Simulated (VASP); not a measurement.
VASP runs on Yb (space group Fm-3m) share one base input (PBE GGA, plane waves, VASP's PBE PAW potentials (set 64)) and change the settings named in each case.

### POSCAR
```
Yb
2.6945160
  0.0000000000   1.0000000000   1.0000000000
  1.0000000000   0.0000000000   1.0000000000
  1.0000000000   1.0000000000   0.0000000000
Yb
1
Cart
  0.0000000000   0.0000000000   0.0000000000
```

**INCAR**
```
! general
SYSTEM   =  Yb
PREC     =  Accurate
ENCUT    =  300
LREAL    =  .FALSE.
LASPH    =  .TRUE.   ! aspherical one-centre terms

! electronic loop
EDIFF    =  1E-6   ! SCF stop (eV)
NELM     =  100   ! most electronic steps
ALGO     =  Normal   ! blocked Davidson
LMAXMIX  =  6

! smearing
ISMEAR   =  -1   ! Fermi-Dirac
SIGMA    =  0.1   ! width (eV)

! functional
GGA      =  PE   ! PBE

! ions
ISIF     =  2

! output
LWAVE    =  .FALSE.
LCHARG   =  .FALSE.
```

File KPOINTS:
```
K-points
0
G
9 9 9
```

POTCAR, in this order: Yb_2 (PBE.64 set). Program: vasp_std.

| change | E(σ→0) (eV/atom) | pressure (GPa) | −TS (eV) |
|---|---|---|---|
| base run | -1.4598 | 0.48 | -0.0304 |
| GGA = PS | -1.7377 | … | … |
| GGA_COMPAT = .FALSE., LNONCOLLINEAR = .TRUE., LSORBIT = .TRUE., MAGMOM = 0.0 0.0 0.0, program vasp_ncl | -1.7729 | … | … |
| KPOINTS 6×6×6 Γ-centred mesh | -1.4337 | 0.57 | -0.0410 |

Question: Some entries are withheld; supply them.

Answer: 
- GGA = PS, pressure (GPa): -0.81
- GGA = PS, −TS (eV): -0.0300
- GGA_COMPAT = .FALSE., LNONCOLLINEAR = .TRUE., LSORBIT = .TRUE., MAGMOM = 0.0 0.0 0.0, program vasp_ncl, pressure (GPa): 0.34
- GGA_COMPAT = .FALSE., LNONCOLLINEAR = .TRUE., LSORBIT = .TRUE., MAGMOM = 0.0 0.0 0.0, program vasp_ncl, −TS (eV): -0.0290

Energies of different potentials or functionals have different zeros. The 4f electrons are frozen in the core of the lanthanide potential, so the filled 4f levels of this divalent metal are missing from the bands.  At 300 eV the pressure can carry a Pulay error. −TS moves far more between the two k-meshes than with the functional or spin-orbit coupling, so its small shifts hold only for the 9×9×9 mesh.

Left out are runs that ran out of time, are held back, or changed the cell or the kind of run, fixed moments of cells without a moment, rows past the twelfth, gaps on odd meshes, pressures of charged cells and columns that move by less than the noise.

The structure is a typed Yb crystal (Fm-3m). The cell was not relaxed at this level, its lattice was scaled by up to 2.5 %.
